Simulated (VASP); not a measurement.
# AlFe3: structure and properties in VASP, part 3 of 8

Wanted: the relaxed cell of AlFe3 and its properties. The start is a computed cell from the Materials Project.

VASP 6.6.1, plane waves and PAW; the level of theory is named at each step.

Still holding for the runs below: The k-mesh is coarse for a metal.

So far. Step 5 (Magnetic order: antiferromagnetic, q = (1/2, 1/2, 0)): The energy lies +103.4 meV an atom from the first pattern. The run ends antiferromagnetic with a largest moment of 2.47 μB, and the mesh shows no gap. Step 6 (The orders side by side): The session goes on in the lowest magnetic state found: ferromagnetic. The next one lies 44.1 meV an atom higher.

**7. Relaxing cell and atoms (PBEsol)**

This step: PBEsol, spin-polarised from a ferromagnetic start; plane waves and PAW (Al, Fe) (VASP 6.6.1).

System of this step: AlFe3. Symmetry: Fm-3m, No. 225, cubic system. Conventional cell: a = 5.774 Å, b = 5.774 Å, c = 5.774 Å, α = 90.00°, β = 90.00°, γ = 90.00°. Nearest to Al lie 8 Fe at 2.50 Å. Nearest to Fe lie 8 Fe at 2.50 Å. Nearest to Fe lie 4 Al at 2.50 Å and 4 Fe at 2.50 Å. Farther neighbours are not listed.

Properties are meant for the cell that this level of theory prefers, so cell and atoms are relaxed first (ISIF = 3) until forces and stress are small; EDIFFG sets the threshold.

Input file INCAR:

```
SYSTEM = AlFe3
PREC = Accurate
ENCUT = 400
EDIFF = 1E-06
NELM = 100
ISMEAR = 1
SIGMA = 0.2
LREAL = .FALSE.
ALGO = Normal
GGA = PS
NBANDS = 25
ISPIN = 2
MAGMOM = -0.06 2.38 1.89 1.89
LASPH = .TRUE.
LMAXMIX = 4
LORBIT = 11
LWAVE = .FALSE.
LCHARG = .FALSE.
KPAR = 8
IBRION = 2
NSW = 60
ISIF = 3
EDIFFG = -0.01
```

Input file POSCAR:

```
AlFe3
1.0
    0.0000000000      2.8871421494      2.8871421494
    2.8871421494      0.0000000000      2.8871421494
    2.8871421494      2.8871421494      0.0000000000
Al Fe
1 3
Direct
    0.0000000000      0.0000000000      0.0000000000
    0.5000000000      0.5000000000      0.5000000000
    0.2500000000      0.2500000000      0.2500000000
    0.7500000000      0.7500000000      0.7500000000
```

Input file KPOINTS:

```
Automatic mesh
0
Gamma
7 7 7
0 0 0
```

PAW data sets: Al and Fe (PBE family, release 64).

Started as:

```
mpirun -np 8 vasp_std
```

The log of the run:

```text
[... set-up lines as in an earlier step ...]
 entering main loop
       N       E                     dE             d eps       ncg     rms          rms(c)
DAV:   1     0.142066060246E+03    0.14207E+03   -0.89772E+03  2024   0.997E+02
DAV:   2    -0.297653492826E+02   -0.17183E+03   -0.15890E+03  2001   0.247E+02
DAV:   3    -0.363329205257E+02   -0.65676E+01   -0.61158E+01  2397   0.661E+01
DAV:   4    -0.364441203968E+02   -0.11120E+00   -0.11091E+00  2473   0.782E+00
DAV:   5    -0.364472176171E+02   -0.30972E-02   -0.30969E-02  2448   0.115E+00    0.221E+01
DAV:   6    -0.345110524254E+02    0.19362E+01   -0.38615E+01  2384   0.102E+02    0.259E+01
DAV:   7    -0.365231067575E+02   -0.20121E+01   -0.17293E+01  2355   0.982E+01    0.333E+01
DAV:   8    -0.314869319189E+02    0.50362E+01   -0.18159E+01  2416   0.532E+01    0.754E+00
DAV:   9    -0.315376332450E+02   -0.50701E-01   -0.79313E-01  2347   0.114E+01    0.377E+00
DAV:  10    -0.315531645766E+02   -0.15531E-01   -0.10187E-01  2607   0.351E+00    0.189E+00
DAV:  11    -0.315434657258E+02    0.96989E-02   -0.35446E-02  3091   0.233E+00    0.574E-01
DAV:  12    -0.315460512539E+02   -0.25855E-02   -0.55189E-03  2818   0.915E-01    0.499E-01
DAV:  13    -0.315459890140E+02    0.62240E-04   -0.75693E-04  2750   0.648E-01    0.246E-01
DAV:  14    -0.315457429689E+02    0.24605E-03   -0.52537E-04  3289   0.365E-01    0.106E-01
DAV:  15    -0.315457680560E+02   -0.25087E-04   -0.94617E-05  2970   0.123E-01    0.506E-02
DAV:  16    -0.315457641339E+02    0.39221E-05   -0.16908E-05  2521   0.961E-02    0.128E-02
DAV:  17    -0.315457649446E+02   -0.81072E-06   -0.11502E-06  1063   0.181E-02
   1 F= -.31545765E+02 E0= -.31550020E+02  d E =-.315458E+02  mag=     5.9971
 curvature:   0.00 expect dE= 0.000E+00 dE for cont linesearch  0.000E+00
 trial: gam= 0.00000 g(F)=  0.789E-47 g(S)=  0.361E+00 ort = 0.000E+00 (trialstep = 0.100E+01)
 search vector abs. value=  0.361E+00
 bond charge predicted
       N       E                     dE             d eps       ncg     rms          rms(c)
DAV:   1    -0.351592903428E+02   -0.36135E+01   -0.48784E+01  2060   0.985E+01    0.189E+01
DAV:   2    -0.325072670430E+02    0.26520E+01   -0.15899E+01  2343   0.718E+01    0.149E+01
DAV:   3    -0.316476167306E+02    0.85965E+00   -0.25572E+00  2400   0.280E+01    0.444E+00
DAV:   4    -0.316893570670E+02   -0.41740E-01   -0.29353E-01  2753   0.134E+01    0.483E+00
DAV:   5    -0.315867944952E+02    0.10256E+00   -0.15740E-01  2521   0.102E+01    0.150E+00
DAV:   6    -0.315582907568E+02    0.28504E-01   -0.27926E-02  2717   0.207E+00    0.415E-01
DAV:   7    -0.315574474079E+02    0.84335E-03   -0.34983E-03  2320   0.916E-01    0.149E-01
DAV:   8    -0.315575008422E+02   -0.53434E-04   -0.48916E-04  2340   0.213E-01    0.778E-02
DAV:   9    -0.315575210736E+02   -0.20231E-04   -0.60196E-05  2186   0.732E-02    0.242E-02
DAV:  10    -0.315575215795E+02   -0.50586E-06   -0.55366E-06  2176   0.242E-02
   2 F= -.31557522E+02 E0= -.31560652E+02  d E =-.117566E-01  mag=     5.4343
 trial-energy change:   -0.011757  1 .order    0.003133   -0.360807    0.367072
 step:   0.5263(harm=  0.4957)  dis= 0.00000  next Energy=   -31.642881 (dE=-0.971E-01)
 bond charge predicted
       N       E                     dE             d eps       ncg     rms          rms(c)
DAV:   1    -0.325029487240E+02   -0.94543E+00   -0.11722E+01  2049   0.512E+01    0.860E+00
DAV:   2    -0.320342052101E+02    0.46874E+00   -0.48206E+00  2386   0.381E+01    0.802E+00
DAV:   3    -0.317259018059E+02    0.30830E+00   -0.81457E-01  2375   0.182E+01    0.409E+00
DAV:   4    -0.316685407589E+02    0.57361E-01   -0.30384E-01  2243   0.125E+01    0.233E+00
DAV:   5    -0.316519694080E+02    0.16571E-01   -0.35138E-02  2540   0.376E+00    0.785E-01
DAV:   6    -0.316446634939E+02    0.73059E-02   -0.87879E-03  2659   0.903E-01    0.266E-01
DAV:   7    -0.316446669109E+02   -0.34169E-05   -0.91379E-04  2253   0.427E-01    0.105E-01
DAV:   8    -0.316447146058E+02   -0.47695E-04   -0.51801E-05  2205   0.692E-02    0.610E-02
DAV:   9    -0.316447413212E+02   -0.26715E-04   -0.14109E-05  2741   0.712E-02    0.213E-02
DAV:  10    -0.316447429787E+02   -0.16575E-05   -0.45734E-06  1998   0.314E-02    0.114E-02
DAV:  11    -0.316447427608E+02    0.21791E-06   -0.11820E-06  1194   0.221E-02
   3 F= -.31644743E+02 E0= -.31650193E+02  d E =-.989778E-01  mag=     5.7451
 curvature:  -0.25 expect dE=-0.681E-05 dE for cont linesearch -0.681E-05
 trial: gam=-0.00866 g(F)=  0.537E-46 g(S)=  0.276E-04 ort = 0.315E-02 (trialstep = 0.905E+00)
 search vector abs. value=  0.221E-08
 reached required accuracy - stopping structural energy minimisation
```

The job ended after 30 s (8 MPI ranks of AMD EPYC 7R43, shared host; peak memory 1.4 GiB; 3.8 min of CPU time).

From OUTCAR (step 7):

```text
   k-points           NKPTS =     20   k-points in BZ     NKDIM =     20   number of bands    NBANDS=     25

   NELECT =      27.0000    total number of electrons

 E-fermi :   7.1616

 spin component 1
 k-point     1 :       0.0000    0.0000    0.0000
  band No.  band energies     occupation
    ...
     12       6.3718      1.00000
     13       6.3718      1.00000
     14       6.3718      1.00000
     15       6.7642      1.00833
     16       6.7642      1.00833
     17      13.0173      0.00000
     18      13.0173      0.00000
     19      13.0173      0.00000
     20      13.4160      0.00000
     21      13.4160      0.00000
    ...

 k-point     2 :       0.1429    0.0000    0.0000
  band No.  band energies     occupation
    ...
     12       6.1124      1.00000
     13       6.2250      1.00000
     14       6.2250      1.00000
     15       6.7890      1.01212
     16       6.7890      1.01212
     17      10.7567     -0.00000
     18      12.4154      0.00000
     19      12.4154      0.00000
     20      13.5838      0.00000
     21      13.8939      0.00000
    ...

  Total       -0.0276028     -0.0276028     -0.0276028     -0.0000000     -0.0000000      0.0000000
  in kB       -0.9763601     -0.9763601     -0.9763601     -0.0000000     -0.0000000      0.0000000
  external PRESSURE =      -0.9763601 kB  Pullay stress =       0.0000000 kB

 POSITION                                       TOTAL-FORCE (eV/Angst)
 -----------------------------------------------------------------------------------
      0.00000      0.00000      0.00000        -0.000000      0.000000     -0.000000
      2.82927      2.82927      2.82927        -0.000000      0.000000     -0.000000
      1.41464      1.41464      1.41464        -0.000000     -0.000000     -0.000000
      4.24391      4.24391      4.24391         0.000000      0.000000      0.000000
 -----------------------------------------------------------------------------------
    total drift:                                0.000000      0.000000      0.000000

  FREE ENERGIE OF THE ION-ELECTRON SYSTEM (eV)
  ---------------------------------------------------
  free  energy   TOTEN  =       -31.6447427608 eV

  energy  without entropy=      -31.6610923821  energy(sigma->0) =      -31.65019263

 reached required accuracy - stopping structural energy minimisation

 magnetization (x)
# of ion       s       p       d       tot
------------------------------------------
    1       -0.009  -0.045   0.000  -0.054
    2       -0.010  -0.043   2.350   2.297
    3       -0.010  -0.038   1.832   1.784
    4       -0.010  -0.038   1.832   1.784
--------------------------------------------------
tot         -0.039  -0.165   6.013   5.810

[... 6 parts as in an earlier step ...]

[... 15 further parts left out ...]
```

The magnetic order is the lowest of the few collinear ones that converged above; longer or canted patterns were not tried. The run keeps the 48 symmetry operations of its start, so it cannot find a distortion of lower symmetry.

Step by step:

```
step  energy less that of the first step (eV)  largest force (eV/Å)  pressure (GPa)  volume (Å³)
   1                                   0.0000                0.0000          -10.51        48.13
   2                                  -0.0118                0.0000           12.02        42.84
   3                                  -0.0990                0.0000           -0.10        45.30
```

```
conventional cell, symmetrised  before  after  change
                         a (Å)   5.774  5.659  -2.0 %
                         b (Å)   5.774  5.659  -2.0 %
                         c (Å)   5.774  5.659  -2.0 %
              volume (Å³/atom)   12.03  11.32  -5.9 %
```

Final coordinates:

```cif
data_structure
_symmetry_space_group_name_H-M 'P 1'
_symmetry_Int_Tables_number 1
_cell_length_a 4.0012
_cell_length_b 4.0012
_cell_length_c 4.0012
_cell_angle_alpha 60.000
_cell_angle_beta 60.000
_cell_angle_gamma 60.000
_cell_volume 45.30
loop_
_atom_site_label
_atom_site_type_symbol
_atom_site_fract_x
_atom_site_fract_y
_atom_site_fract_z
_atom_site_occupancy
Al1 Al 0.00000 0.00000 0.00000 1
Fe2 Fe 0.50000 0.50000 0.50000 1
Fe3 Fe 0.25000 0.25000 0.25000 1
Fe4 Fe 0.75000 0.75000 0.75000 1
```

This step gave:

```yaml
electrons: 27
bands: 25
irreducible_k_points: 20
symmetry_operations: 48
free_energy_toten: -31.64 eV
energy_at_zero_smearing: -31.65 eV
fermi_energy: 7.162 eV
pressure: -0.09764 GPa
moment_of_the_cell_from_the_last_line_of_the_log: 5.745 μB
scf_cycles_over_all_ionic_steps: 38
```

Spin moment in the PAW sphere by atom:

```
atom  spin moment in the PAW sphere (μB)
 Al1                               -0.05
 Fe2                                2.30
 Fe3                                1.78
 Fe4                                1.78
```

It ends with forces that vanish by symmetry and a pressure of -0.10 GPa.

**8. Second relaxation**

A relaxation keeps the plane waves of the cell it began with, so it is repeated from the new cell, on a basis made for it.

INCAR is that of step 7.

Input file POSCAR:

```
AlFe3
1.0
    0.0000000000      2.8292713218      2.8292713218
    2.8292713218      0.0000000000      2.8292713218
    2.8292713218      2.8292713218      0.0000000000
Al Fe
1 3
Direct
    0.0000000000      0.0000000000      0.0000000000
    0.5000000000      0.5000000000      0.5000000000
    0.2500000000      0.2500000000      0.2500000000
    0.7500000000      0.7500000000      0.7500000000
```

KPOINTS is that of step 7.

Started as:

```
mpirun -np 8 vasp_std
```

The log of the run:

```text
[... set-up lines as in an earlier step ...]
 entering main loop
       N       E                     dE             d eps       ncg     rms          rms(c)
DAV:   1     0.144951886450E+03    0.14495E+03   -0.89341E+03  2040   0.101E+03
DAV:   2    -0.300866203265E+02   -0.17504E+03   -0.16159E+03  2000   0.250E+02
DAV:   3    -0.365039543728E+02   -0.64173E+01   -0.60269E+01  2473   0.664E+01
DAV:   4    -0.366117918009E+02   -0.10784E+00   -0.10766E+00  2494   0.789E+00
DAV:   5    -0.366147097213E+02   -0.29179E-02   -0.29176E-02  2473   0.114E+00    0.233E+01
DAV:   6    -0.342742371400E+02    0.23405E+01   -0.35938E+01  2377   0.101E+02    0.239E+01
DAV:   7    -0.373497060371E+02   -0.30755E+01   -0.19344E+01  2387   0.103E+02    0.337E+01
DAV:   8    -0.315151633007E+02    0.58345E+01   -0.19190E+01  2400   0.553E+01    0.661E+00
DAV:   9    -0.315979796597E+02   -0.82816E-01   -0.80894E-01  2300   0.104E+01    0.335E+00
DAV:  10    -0.316400152004E+02   -0.42036E-01   -0.71298E-02  2395   0.338E+00    0.223E+00
DAV:  11    -0.316331727696E+02    0.68424E-02   -0.49203E-02  3112   0.381E+00    0.111E+00
DAV:  12    -0.316377448324E+02   -0.45721E-02   -0.80320E-03  2755   0.113E+00    0.449E-01
DAV:  13    -0.316383396923E+02   -0.59486E-03   -0.13232E-03  2862   0.475E-01    0.198E-01
DAV:  14    -0.316383294883E+02    0.10204E-04   -0.14303E-04  2950   0.222E-01    0.122E-01
DAV:  15    -0.316382819842E+02    0.47504E-04   -0.92396E-05  3067   0.168E-01    0.679E-02
DAV:  16    -0.316382883526E+02   -0.63685E-05   -0.13414E-05  2899   0.595E-02    0.350E-02
DAV:  17    -0.316382952261E+02   -0.68735E-05   -0.32547E-06  2091   0.388E-02    0.132E-02
DAV:  18    -0.316382956518E+02   -0.42570E-06   -0.83528E-07  1050   0.207E-02
   1 F= -.31638296E+02 E0= -.31643745E+02  d E =-.316383E+02  mag=     5.7445
 curvature:   0.00 expect dE= 0.000E+00 dE for cont linesearch  0.000E+00
 trial: gam= 0.00000 g(F)=  0.185E-46 g(S)=  0.121E-03 ort = 0.000E+00 (trialstep = 0.100E+01)
 search vector abs. value=  0.121E-03
 bond charge predicted
       N       E                     dE             d eps       ncg     rms          rms(c)
DAV:   1    -0.316394879418E+02   -0.11927E-02   -0.16270E-02  2053   0.187E+00    0.322E-01
DAV:   2    -0.316387559201E+02    0.73202E-03   -0.61594E-03  2364   0.139E+00    0.293E-01
DAV:   3    -0.316383859431E+02    0.36998E-03   -0.10567E-03  2394   0.645E-01    0.139E-01
DAV:   4    -0.316383269112E+02    0.59032E-04   -0.36345E-04  2317   0.453E-01    0.887E-02
DAV:   5    -0.316383007981E+02    0.26113E-04   -0.46527E-05  2477   0.148E-01    0.242E-02
DAV:   6    -0.316382911417E+02    0.96564E-05   -0.99755E-06  2576   0.296E-02    0.545E-03
DAV:   7    -0.316382910772E+02    0.64492E-07   -0.36847E-07  1105   0.637E-03
   2 F= -.31638291E+02 E0= -.31643720E+02  d E =0.457463E-05  mag=     5.7352
 trial-energy change:    0.000005  1 .order    0.000006   -0.000121    0.000132
 step:   0.4779(harm=  0.4779)  dis= 0.00000  next Energy=   -31.638325 (dE=-0.289E-04)
 bond charge predicted
       N       E                     dE             d eps       ncg     rms          rms(c)
DAV:   1    -0.316386572262E+02   -0.36608E-03   -0.44326E-03  2053   0.976E-01    0.169E-01
DAV:   2    -0.316384518125E+02    0.20541E-03   -0.17054E-03  2372   0.729E-01    0.155E-01
DAV:   3    -0.316383505410E+02    0.10127E-03   -0.29320E-04  2385   0.341E-01    0.740E-02
DAV:   4    -0.316383332642E+02    0.17277E-04   -0.10271E-04  2325   0.240E-01    0.462E-02
DAV:   5    -0.316383259861E+02    0.72782E-05   -0.12723E-05  2412   0.768E-02    0.126E-02
DAV:   6    -0.316383229378E+02    0.30483E-05   -0.27095E-06  2099   0.153E-02    0.294E-03
DAV:   7    -0.316383230274E+02   -0.89663E-07   -0.14845E-07  1006   0.367E-03
   3 F= -.31638323E+02 E0= -.31643763E+02  d E =-.273757E-04  mag=     5.7402
 curvature:  -0.24 expect dE=-0.140E-07 dE for cont linesearch -0.140E-07
 trial: gam= 0.00000 g(F)=  0.317E-46 g(S)=  0.584E-07 ort =-0.266E-05 (trialstep = 0.896E+00)
 search vector abs. value=  0.585E-07
 reached required accuracy - stopping structural energy minimisation
```

The job ended after 25 s (8 MPI ranks; peak memory 1.4 GiB; 3.2 min of CPU time).

From OUTCAR (step 8):

```text
   ENCUT  =  400.0 eV  29.40 Ry    5.42 a.u.   6.52  6.52  6.52*2*pi/ulx,y,z

   NELECT =      27.0000    total number of electrons

 E-fermi :   7.1725

 spin component 1
 k-point     1 :       0.0000    0.0000    0.0000
  band No.  band energies     occupation
    ...
     12       6.3837      1.00000
     13       6.3837      1.00000
     14       6.3837      1.00000
     15       6.7767      1.00856
     16       6.7767      1.00856
     17      13.0326      0.00000
     18      13.0326      0.00000
     19      13.0326      0.00000
     20      13.4334      0.00000
     21      13.4334      0.00000
    ...

 k-point     2 :       0.1429    0.0000    0.0000
  band No.  band energies     occupation
    ...
     12       6.1242      1.00000
     13       6.2370      1.00000
     14       6.2370      1.00000
     15       6.8020      1.01251
     16       6.8020      1.01251
     17      10.7722     -0.00000
     18      12.4314      0.00000
     19      12.4314      0.00000
     20      13.6022      0.00000
     21      13.9104      0.00000
    ...

  Total        0.0012706      0.0012706      0.0012706     -0.0000000     -0.0000000     -0.0000000
  in kB        0.0449901      0.0449901      0.0449901     -0.0000000     -0.0000000     -0.0000000
  external PRESSURE =       0.0449901 kB  Pullay stress =       0.0000000 kB

 POSITION                                       TOTAL-FORCE (eV/Angst)
 -----------------------------------------------------------------------------------
      0.00000      0.00000      0.00000        -0.000000      0.000000      0.000000
      2.82833      2.82833      2.82833        -0.000000      0.000000      0.000000
      1.41416      1.41416      1.41416        -0.000000      0.000000      0.000000
      4.24249      4.24249      4.24249         0.000000     -0.000000     -0.000000
 -----------------------------------------------------------------------------------
    total drift:                                0.000000      0.000000      0.000000

  FREE ENERGIE OF THE ION-ELECTRON SYSTEM (eV)
  ---------------------------------------------------
  free  energy   TOTEN  =       -31.6383230274 eV

  energy  without entropy=      -31.6546432018  energy(sigma->0) =      -31.64376309

 magnetization (x)
# of ion       s       p       d       tot
------------------------------------------
    1       -0.009  -0.045   0.000  -0.054
    2       -0.010  -0.043   2.348   2.295
    3       -0.010  -0.038   1.830   1.781
    4       -0.010  -0.038   1.830   1.781
--------------------------------------------------
tot         -0.039  -0.165   6.008   5.804

[... 5 parts as in an earlier step ...]

[... 17 further parts left out ...]
```

CONTCAR:

```
AlFe3
   1.00000000000000
    -0.0000000000000000    2.8283287112287678    2.8283287112287678
     2.8283287112287678    0.0000000000000000    2.8283287112287678
     2.8283287112287678    2.8283287112287678    0.0000000000000000
  Al              Fe
     1     3
Direct
     0.0000000000000000    0.0000000000000000    0.0000000000000000
     0.5000000000000000    0.5000000000000000    0.5000000000000000
     0.2500000000000000    0.2500000000000000    0.2500000000000000
     0.7500000000000000    0.7500000000000000    0.7500000000000000
```

Little changed from the start: no atom moved by 0.005 Å and no cell edge by 0.1 %.

This step gave:

| Property | Result |
| --- | --- |
| energy at zero smearing | -31.64 eV |
| Fermi energy | 7.173 eV |
| pressure | 0.004499 GPa |
| moment of the cell, from the last line of the log | 5.740 μB |
| SCF cycles over all ionic steps | 32 |

It ends with forces that vanish by symmetry and a pressure of 0.00 GPa. The volume moved by only 0.10 %, so the volume is settled.

(Continued in part 4 of 8.)

[Lines on the potential files, build, host, timing and source positions are cut from VASP's logs without a mark.]

[Logs are printed without paths, hosts, clocks, repeated set-up lines and the standing remarks that a program may print on its own settings, such as how far it seeks lower states.]

[Hosts, paths, dates, database ids (printed as entryN), source tags and the programs' standing remarks are cut or masked in the printed files.]

[A measured line is paired with the nearest computed mode of its activity, which favours agreement.]

[In band tables of VASP the shares of atoms and orbitals are scaled to a sum of 1 inside the atoms' spheres.]
